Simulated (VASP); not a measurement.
Consider the following.

```
V
1.0
   -1.49397     1.49397     1.49397
    1.49397    -1.49397     1.49397
    1.49397     1.49397    -1.49397
V
1
Direct
  0.00000   0.00000   0.00000
```

All values below come from PBE GGA, VASP's PBE PAW potentials (set 64) (plane waves; VASP 6.6.1). Run with 480 eV cut-off, 20×20×20 Γ-centred mesh, first-order Methfessel-Paxton smearing of 0.10 eV, potentials V_sv.

Each row applies one change to this cell, which was relaxed at other settings and keeps the small stress of the first row; at a fixed cut-off the stress holds a Pulay part, so it need not integrate to ΔE exactly. Stress is in GPa, positive when the cell is compressed.

```tsv
change	ΔE (meV/atom)	σxx	σyy	σzz	largest shear component, with its sign (GPa)	largest force (eV/Å)
none	0.0	1.55	1.55	1.55	0.00	0.000
uniaxial strain of +0.5 % along z	-0.5	0.86	0.86	0.13	0.00	0.000
uniaxial strain of -0.5 % along z	1.1	2.26	2.26	3.01	0.00	0.000
uniaxial strain of +1.0 % along z	-0.5	0.18	0.18	-1.25	0.00	0.000
uniaxial strain of -1.0 % along z	[?]	[?]	[?]	[?]	[?]	[?]
uniaxial strain of +1.5 % along z	0.1	-0.49	-0.49	-2.58	0.00	0.000
uniaxial strain of -1.5 % along z	5.2	3.74	3.74	6.07	0.00	0.000
uniaxial strain of +2.0 % along z	1.3	-1.15	-1.15	-3.86	0.00	0.000
uniaxial strain of -2.0 % along z	8.2	4.51	4.51	7.65	0.00	0.000
uniaxial strain of +2.5 % along z	3.0	-1.80	-1.80	-5.09	0.00	0.000
uniaxial strain of -2.5 % along z	11.9	5.33	5.33	9.23	0.00	0.000
uniaxial strain of +3.0 % along z	5.2	-2.43	-2.43	-6.26	0.00	0.000
uniaxial strain of -3.0 % along z	[?]	[?]	[?]	[?]	[?]	[?]
```

Some entries are withheld; supply them.

- uniaxial strain of -1.0 % along z, ΔE (meV/atom): 2.8
- uniaxial strain of -1.0 % along z, σxx: 2.99
- uniaxial strain of -1.0 % along z, σyy: 2.99
- uniaxial strain of -1.0 % along z, σzz: 4.53
- uniaxial strain of -1.0 % along z, largest shear component, with its sign (GPa): 0.00
- uniaxial strain of -1.0 % along z, largest force (eV/Å): 0.000
- uniaxial strain of -3.0 % along z, ΔE (meV/atom): 16.2
- uniaxial strain of -3.0 % along z, σxx: 6.18
- uniaxial strain of -3.0 % along z, σyy: 6.18
- uniaxial strain of -3.0 % along z, σzz: 10.84
- uniaxial strain of -3.0 % along z, largest shear component, with its sign (GPa): 0.00
- uniaxial strain of -3.0 % along z, largest force (eV/Å): 0.000

Failed runs are left out, and for metals the shear rows, which the mesh's noise covers.

The compound is V in the bcc structure. The run is not spin-polarised, so no magnetic state was tried.
